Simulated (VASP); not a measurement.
Calculation: PBEsol GGA, VASP's PBE PAW potentials (set 64) (plane waves; VASP). For the alloy's cell: Settings: 520 eV cut-off, 13×13×4 Γ-centred mesh, tetrahedra with Blöchl corrections, potentials Zr_sv C Ti_sv.

```tsv
end member	E (eV/atom)	V (Å³/atom)	gap (eV)
TiC (rock salt)	-9.9009	9.90	0.00
ZrC (rock salt)	-10.2863	12.75	0.00
```

An ordered cell with a fraction 0.25 of the second end member relaxes to

```cif
data_C12Ti9Zr3
_chemical_formula_sum 'Zr3 C12 Ti9'
_space_group_name_H-M_alt 'R-3m :H'
_space_group_IT_number 166
_space_group_name_Hall '-R 3 2"'
_cell_length_a 3.11415
_cell_length_b 3.11415
_cell_length_c 30.37639
_cell_angle_alpha 90.000
_cell_angle_beta 90.000
_cell_angle_gamma 120.000
loop_
_atom_site_label
_atom_site_type_symbol
_atom_site_symmetry_multiplicity
_atom_site_Wyckoff_symbol
_atom_site_fract_x
_atom_site_fract_y
_atom_site_fract_z
_atom_site_occupancy
Zr1 Zr 3 a 0.00000 0.00000 0.00000 1
C1 C 6 c 0.00000 0.00000 0.37941 1
C2 C 6 c 0.00000 0.00000 0.12646 1
Ti1 Ti 6 c 0.00000 0.00000 0.24717 1
Ti2 Ti 3 b 0.00000 0.00000 0.50000 1
```
(The calculation used a cell of 8 atoms; values per cell refer to that cell.)

### Question
Estimate the mixing energy, the deviation from a linear volume and the gap.

### Answer
Its energy is -9.9476 eV/atom, so the mixing energy is 50 meV/atom. The volume of 10.63 Å³/atom lies +0.1 % from the linear mean. The cell is without a gap at this level.
